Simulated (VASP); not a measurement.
Level of theory: r2SCAN meta-GGA, VASP's PBE PAW potentials (set 64) (plane waves; VASP).

A VASP calculation is set up with these files.

**KPOINTS**
```
Automatic mesh
0
Gamma
11 11 11
0 0 0
```

File KPOINTS_OPT:
```
k-points along high-symmetry lines
10
Line-mode
Reciprocal
  0.000000   0.000000   0.000000 ! GAMMA
  0.500000   0.000000   0.500000 ! X

  0.500000   0.000000   0.500000 ! X
  0.625000   0.250000   0.625000 ! U

  0.375000   0.375000   0.750000 ! K
  0.000000   0.000000   0.000000 ! GAMMA

  0.000000   0.000000   0.000000 ! GAMMA
  0.500000   0.500000   0.500000 ! L

  0.500000   0.500000   0.500000 ! L
  0.500000   0.250000   0.750000 ! W

  0.500000   0.250000   0.750000 ! W
  0.500000   0.000000   0.500000 ! X
```

File POSCAR:
```
Si2Ru
1
    0.0000000000     2.8173350252     2.8173350252
    2.8173350252     0.0000000000     2.8173350252
    2.8173350252     2.8173350252     0.0000000000
Ru Si
1 2
Direct
  0.0000000000   0.0000000000   0.0000000000
  0.2500000000   0.2500000000   0.2500000000
  0.7500000000   0.7500000000   0.7500000000
```

INCAR:
```
! general
SYSTEM   =  Si2Ru
PREC     =  Accurate
ENCUT    =  400   ! plane-wave cut-off (eV)
LREAL    =  .False.   ! projection in real space or not
LASPH    =  .True.

! electronic loop
EDIFF    =  1E-7
NELM     =  100   ! most electronic steps
ALGO     =  Normal
LMAXMIX  =  4   ! l cut-off of mixed one-centre charges
LMIXTAU  =  .True.

! smearing
ISMEAR   =  -5   ! tetrahedra, Bloechl

! functional
METAGGA  =  R2SCAN

! ions
ISIF     =  2   ! forces and stress, cell fixed

! output
LWAVE    =  .False.
LCHARG   =  .False.
LORBIT   =  11   ! lm-projected
NEDOS    =  601   ! DOS grid

! other
LEFG     =  .True.
```

POTCAR, in this order: Ru_pv Si (PBE.64 set). Program: vasp_std.

For a metal the tetrahedron method with Blöchl corrections gives inexact stress and forces.

Predict the energy per atom (σ→0), band gap (over mesh and band path).

```yaml
energy per atom (σ→0): -14.557 eV/atom
band gap (over mesh and band path): none (metal, semimetal or under 0.01 eV)
```

**OSZICAR**
```
...
DAV:  16    -0.436713693577E+02    0.46537E-05   -0.31920E-06  1897   0.164E-02    0.338E-03
DAV:  17    -0.436713735622E+02   -0.42045E-05   -0.86260E-07  1876   0.885E-03    0.566E-04
DAV:  18    -0.436713724104E+02    0.11518E-05   -0.65707E-08  1295   0.184E-03    0.177E-04
DAV:  19    -0.436713726351E+02   -0.22472E-06   -0.82438E-09  1043   0.821E-04    0.547E-05
DAV:  20    -0.436713726274E+02    0.77093E-08   -0.20383E-09  1148   0.289E-04
   1 F= -.43671373E+02 E0= -.43671373E+02  d E =0.000000E+00
       N       E                     dE             ncg
       N       E                     dE             ncg
```

The structure was generated: Si2Ru was put into the fluorite type (Fm-3m), which need not be its known phase. It was relaxed first, which changed the volume by -13 %.
